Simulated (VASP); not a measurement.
## Adsorption sites of Cl on Mo(110)

Where does Cl sit on Mo(110), and how strongly does it bind?

Method: PBE; plane waves and PAW (Mo), in the first sound run; inputs show where later runs differ, in VASP 6.6.1.

## Step 1: The structure

Symmetry: Im-3m, No. 229, cubic system. The conventional cell has a = 3.150 Å, b = 3.150 Å, c = 3.150 Å, α = 90.00°, β = 90.00°, γ = 90.00°. Mo has 8 Mo at 2.73 Å nearest.

Structure file:

```xyz
1
Lattice="-1.5750 1.5750 1.5750 1.5750 -1.5750 1.5750 1.5750 1.5750 -1.5750" Properties=species:S:1:pos:R:3 pbc="T T T"
Mo    0.0000    0.0000    0.0000
```

## Step 2: The bulk reference, job relaxation, k-mesh 17×17×17

The bulk crystal is relaxed first, so that the slabs are cut at this functional's lattice.

Contents of INCAR:

```
SYSTEM = Mo
PREC = Accurate
ENCUT = 420
EDIFF = 1E-06
NELM = 120
ISMEAR = 1
SIGMA = 0.15
LREAL = .FALSE.
ALGO = Normal
GGA = PE
NBANDS = 9
LASPH = .TRUE.
LORBIT = 11
LWAVE = .FALSE.
LCHARG = .FALSE.
KPAR = 4
IBRION = 2
NSW = 30
ISIF = 3
EDIFFG = -0.01
POTIM = 0.4
```

Contents of POSCAR:

```
Mo
1.0
   -1.5750000000      1.5750000000      1.5750000000
    1.5750000000     -1.5750000000      1.5750000000
    1.5750000000      1.5750000000     -1.5750000000
Mo
1
Direct
    0.0000000000      0.0000000000      0.0000000000
```

Contents of KPOINTS:

```
Automatic mesh
0
Gamma
17 17 17
0 0 0
```

The projector-augmented-wave data sets are Mo (PBE family, release 64).

Run with:

```sh
$ mpirun -np 4 vasp_std
```

What it wrote:

```text
[banner, memory and clock lines left out]
running    4 mpi-ranks, on    1 nodes
 distrk:  each k-point on    1 cores,    4 groups
 distr:  one band on    1 cores,    1 groups

 POSCAR found type information on POSCAR Mo
 POSCAR found :  1 types and       1 ions
 LDA part: xc-table for (Slater+PW92), standard interpolation
 POSCAR, INCAR and KPOINTS ok, starting setup
 FFT: planning ... GRIDC
 FFT: planning ... GRID_SOFT
 FFT: planning ... GRID
 WAVECAR not read
 entering main loop
       N       E                     dE             d eps       ncg     rms          rms(c)
DAV:   1     0.525568143637E+01    0.52557E+01   -0.25795E+03  3002   0.469E+02
DAV:   2    -0.114223875174E+02   -0.16678E+02   -0.16028E+02  3370   0.103E+02
DAV:   3    -0.116773266664E+02   -0.25494E+00   -0.25363E+00  3300   0.121E+01
DAV:   4    -0.116776439164E+02   -0.31725E-03   -0.31724E-03  3312   0.419E-01
DAV:   5    -0.116776442140E+02   -0.29755E-06   -0.29859E-06  3225   0.120E-02    0.139E+01
DAV:   6    -0.111185919097E+02    0.55905E+00   -0.62788E-01  3094   0.513E+00    0.520E+00
DAV:   7    -0.109569481445E+02    0.16164E+00   -0.44361E-01  3136   0.408E+00    0.814E-01
DAV:   8    -0.109533303137E+02    0.36178E-02   -0.36606E-03  3040   0.541E-01    0.183E-01
DAV:   9    -0.109529472407E+02    0.38307E-03   -0.37930E-04  3372   0.101E-01    0.194E-02
DAV:  10    -0.109529424858E+02    0.47549E-05   -0.22784E-05  3243   0.374E-02    0.257E-02
DAV:  11    -0.109529396698E+02    0.28160E-05   -0.41720E-07  1647   0.776E-03    0.278E-03
DAV:  12    -0.109529397444E+02   -0.74566E-07   -0.85068E-09  1549   0.785E-04
   1 F= -.10952940E+02 E0= -.10953248E+02  d E =-.109529E+02
 curvature:   0.00 expect dE= 0.000E+00 dE for cont linesearch  0.000E+00
 trial: gam= 0.00000 g(F)=  0.176E-64 g(S)=  0.708E-04 ort = 0.000E+00 (trialstep = 0.100E+01)
 search vector abs. value=  0.708E-04
 bond charge predicted
       N       E                     dE             d eps       ncg     rms          rms(c)
DAV:   1    -0.109529795370E+02   -0.39867E-04   -0.33841E-03  2991   0.433E-01    0.146E-01
DAV:   2    -0.109529155353E+02    0.64002E-04   -0.97107E-05  3130   0.762E-02    0.517E-02
DAV:   3    -0.109528988888E+02    0.16647E-04   -0.42841E-05  3105   0.389E-02    0.221E-03
DAV:   4    -0.109528981778E+02    0.71103E-06   -0.57106E-07  1570   0.615E-03
   2 F= -.10952898E+02 E0= -.10953202E+02  d E =0.415666E-04
 trial-energy change:    0.000042  1 .order    0.000037   -0.000071    0.000146
 step:   0.3030(harm=  0.3271)  dis= 0.00000  next Energy=   -10.952950 (dE=-0.106E-04)
 bond charge predicted
       N       E                     dE             d eps       ncg     rms          rms(c)
DAV:   1    -0.109529842329E+02   -0.85344E-04   -0.16461E-03  2992   0.302E-01    0.102E-01
DAV:   2    -0.109529538675E+02    0.30365E-04   -0.47274E-05  3121   0.533E-02    0.359E-02
DAV:   3    -0.109529487813E+02    0.50862E-05   -0.21006E-05  3060   0.273E-02    0.166E-03
DAV:   4    -0.109529492923E+02   -0.51096E-06   -0.28280E-07  1511   0.430E-03
   3 F= -.10952949E+02 E0= -.10953256E+02  d E =-.954789E-05
 curvature:  -0.16 expect dE=-0.718E-07 dE for cont linesearch -0.718E-07
 trial: gam=-0.07258 g(F)=  0.880E-65 g(S)=  0.440E-06 ort = 0.558E-05 (trialstep = 0.861E+00)
 search vector abs. value=  0.283E-08
 reached required accuracy - stopping structural energy minimisation
```

Wall time 9 s (4 MPI ranks of AMD EPYC 7R43, shared host); peak memory 0.39 GiB.

Lines that name or quote the potential files are left out of all logs, and their timing lines are given in words.

From OUTCAR (step 2):

```text
ion  position               nearest neighbor table
   1  0.000  0.000  0.000-

  LATTYP: Found a body centered cubic cell.
 ALAT       =     3.1500000000

 Subroutine GETGRP returns: Found 48 space group operations
 (whereof 48 operations were pure point group operations)

The static configuration has the point symmetry O_h .

 Found    165 irreducible k-points:

   k-points           NKPTS =    165   k-points in BZ     NKDIM =    165   number of bands    NBANDS=      9

   dimension x,y,z NGX =    18 NGY =   18 NGZ =   18
   dimension x,y,z NGXF=    36 NGYF=   36 NGZF=   36

   ENCUT  =  420.0 eV  30.87 Ry    5.56 a.u.   4.56  4.56  4.56*2*pi/ulx,y,z

   NELECT =       6.0000    total number of electrons

 k-points in reciprocal lattice and weights: Automatic mesh
   0.00000000  0.00000000  0.00000000       0.000
   0.05882353  0.00000000  0.00000000       0.002
   0.11764706  0.00000000  0.00000000       0.002
   0.17647059  0.00000000  0.00000000       0.002
   0.23529412  0.00000000  0.00000000       0.002
   0.29411765  0.00000000  0.00000000       0.002
   0.35294118  0.00000000  0.00000000       0.002
   0.41176471  0.00000000  0.00000000       0.002
   0.47058824  0.00000000  0.00000000       0.002
[...]
-0.47058824 -0.47058824  0.41176471       0.002
  -0.47058824  0.47058824  0.47058824       0.001

 average (electrostatic) potential at core
       1 -36.7872

 E-fermi :   6.8607

 k-point     1 :       0.0000    0.0000    0.0000
  band No.  band energies     occupation
      1      -0.3855      2.00000
      2       5.4266      2.00000
      3       5.4266      2.00000
      4       5.4266      2.00000
      5       8.4337     -0.00000
      6       8.4337     -0.00000
      7      23.2406      0.00000
      8      23.2406      0.00000
      9      23.2406      0.00000

 k-point     2 :       0.0588    0.0000    0.0000
  band No.  band energies     occupation
      1      -0.2372      2.00000
      2       5.3425      2.00000
      3       5.4154      2.00000
      4       5.5723      2.00000
      5       8.3132     -0.00000
      6       8.4384     -0.00000
      7      23.3442      0.00000
      8      23.4922      0.00000
      9      23.4982      0.00000

 k-point     3 :       0.1176    0.0000    0.0000
  band No.  band energies     occupation
      1       0.1849      2.00000
      2       5.1097      2.00000
      3       5.3606      2.00000
      4       6.0023      2.00000
      5       8.0540     -0.00000
      6       8.4574     -0.00000
      7      23.5618      0.00000
      8      24.0796      0.00000
      9      24.2226      0.00000

  Total        0.0019488      0.0019488      0.0019488      0.0000000      0.0000000     -0.0000000
  in kB        0.1996201      0.1996201      0.1996201      0.0000000      0.0000000     -0.0000000
  external PRESSURE =       0.1996201 kB  Pullay stress =       0.0000000 kB

  energy-cutoff  :      420.00
  volume of cell :       15.64
      direct lattice vectors                 reciprocal lattice vectors
    -1.575455590  1.575455590  1.575455590     0.000000000  0.317368514  0.317368514
     1.575455590 -1.575455590  1.575455590     0.317368514  0.000000000  0.317368514
     1.575455590  1.575455590 -1.575455590     0.317368514  0.317368514  0.000000000

 POSITION                                       TOTAL-FORCE (eV/Angst)
 -----------------------------------------------------------------------------------
      0.00000     -0.00000      0.00000         0.000000      0.000000      0.000000
 -----------------------------------------------------------------------------------
    total drift:                                0.000000     -0.000000      0.000000

  FREE ENERGIE OF THE ION-ELECTRON SYSTEM (eV)
  ---------------------------------------------------
  free  energy   TOTEN  =       -10.9529492923 eV

  energy  without entropy=      -10.9538679623  energy(sigma->0) =      -10.95325552

 reached required accuracy - stopping structural energy minimisation

 total charge
# of ion       s       p       d       tot
------------------------------------------
    1        0.524   0.562   4.302   5.388

[... 3 further parts left out ...]
```

CONTCAR:

```
Mo
   1.00000000000000
    -1.5754555897348916    1.5754555897348916    1.5754555897348916
     1.5754555897348916   -1.5754555897348916    1.5754555897348916
     1.5754555897348916    1.5754555897348916   -1.5754555897348916
  Mo
     1
Direct
     0.0000000000000000    0.0000000000000000    0.0000000000000000
```

The data set Mo keeps the semicore shell frozen, which is cheaper and a little less accurate. The run keeps the 48 symmetry operations of its start, so it cannot find a distortion of lower symmetry.

Little changed from the start: no atom moved by 0.005 Å and no cell edge by 0.1 %.

This step gave:

```yaml
electronic_cycles: 20
electrons: 6
free_energy_toten: -10.95 eV
energy_at_zero_smearing: -10.95 eV
fermi_energy: 6.861 eV
metallic: yes
```

The run ended after 3 ionic steps, 0.000 eV below its first step, once forces and stress met EDIFFG = -0.01.

Energy at zero smearing: -10.95326 eV.

## Step 3: The bulk reference, job self-consistent run, k-mesh 21×21×21

Contents of INCAR:

```
SYSTEM = Mo
PREC = Normal
ENCUT = 320
EDIFF = 1E-06
NELM = 120
ISMEAR = 1
SIGMA = 0.15
LREAL = .FALSE.
ALGO = Fast
GGA = PE
NBANDS = 9
LASPH = .TRUE.
LORBIT = 11
LWAVE = .FALSE.
LCHARG = .FALSE.
KPAR = 4
```

Contents of POSCAR:

```
Mo
1.0
   -1.5754555897      1.5754555897      1.5754555897
    1.5754555897     -1.5754555897      1.5754555897
    1.5754555897      1.5754555897     -1.5754555897
Mo
1
Direct
    0.0000000000      0.0000000000      0.0000000000
```

Contents of KPOINTS:

```
Automatic mesh
0
Gamma
21 21 21
0 0 0
```

Run with:

```sh
$ mpirun -np 4 vasp_std
```

What it wrote:

```text
[... set-up lines as in an earlier step ...]
 entering main loop
       N       E                     dE             d eps       ncg     rms          rms(c)
DAV:   1     0.127322247689E+01    0.12732E+01   -0.22017E+03  5422   0.370E+02
DAV:   2    -0.115159690916E+02   -0.12789E+02   -0.12360E+02  5743   0.884E+01
DAV:   3    -0.116758471384E+02   -0.15988E+00   -0.15924E+00  5767   0.916E+00
DAV:   4    -0.116760238675E+02   -0.17673E-03   -0.17673E-03  5721   0.283E-01
[...]
RMM:  10    -0.109454293753E+02    0.62748E-04   -0.17357E-04  5442   0.999E-02    0.383E-02
RMM:  11    -0.109454274120E+02    0.19633E-05   -0.73084E-06  5620   0.226E-02    0.171E-03
RMM:  12    -0.109454272525E+02    0.15947E-06   -0.46989E-07  4000   0.419E-03
   1 F= -.10945427E+02 E0= -.10945307E+02  d E =-.360741E-03
```

The job ended after 4.6 s (4 MPI ranks; peak memory 0.36 GiB; 16 s of CPU time).

OUTCAR, selected parts (step 3):

```text
  Total       -0.0914412     -0.0914412     -0.0914412     -0.0000000     -0.0000000      0.0000000
  in kB       -9.3664264     -9.3664264     -9.3664264     -0.0000000     -0.0000000      0.0000000
  external PRESSURE =      -9.3664264 kB  Pullay stress =       0.0000000 kB

 POSITION                                       TOTAL-FORCE (eV/Angst)
 -----------------------------------------------------------------------------------
      0.00000      0.00000      0.00000         0.000000      0.000000      0.000000
 -----------------------------------------------------------------------------------
    total drift:                               -0.000000     -0.000000      0.000000

  FREE ENERGIE OF THE ION-ELECTRON SYSTEM (eV)
  ---------------------------------------------------
  free  energy   TOTEN  =       -10.9454272525 eV

  energy  without entropy=      -10.9450665115  energy(sigma->0) =      -10.94530701

[... 3 further parts left out ...]
[key lines of the parts left out:]
E-fermi :   6.8639
```

This step gave:

```yaml
electronic_cycles: 12
fermi_energy: 6.864 eV
```

Energy at zero smearing: -10.94531 eV.

The run ends at a pressure of -0.94 GPa.

[end of part 1 of 7]

[Lines on the potential files, build, host, timing and source positions are cut from VASP's logs without a mark.]

[Logs are printed without paths, hosts, clocks, repeated set-up lines and the standing remarks that a program may print on its own settings, such as how far it seeks lower states.]

[Hosts, paths, dates, database ids (printed as entryN), source tags and the programs' standing remarks are cut or masked in the printed files.]

[Runs that stopped without an error message from VASP are left out.]

[In band tables of VASP the shares of atoms and orbitals are scaled to a sum of 1 inside the atoms' spheres.]
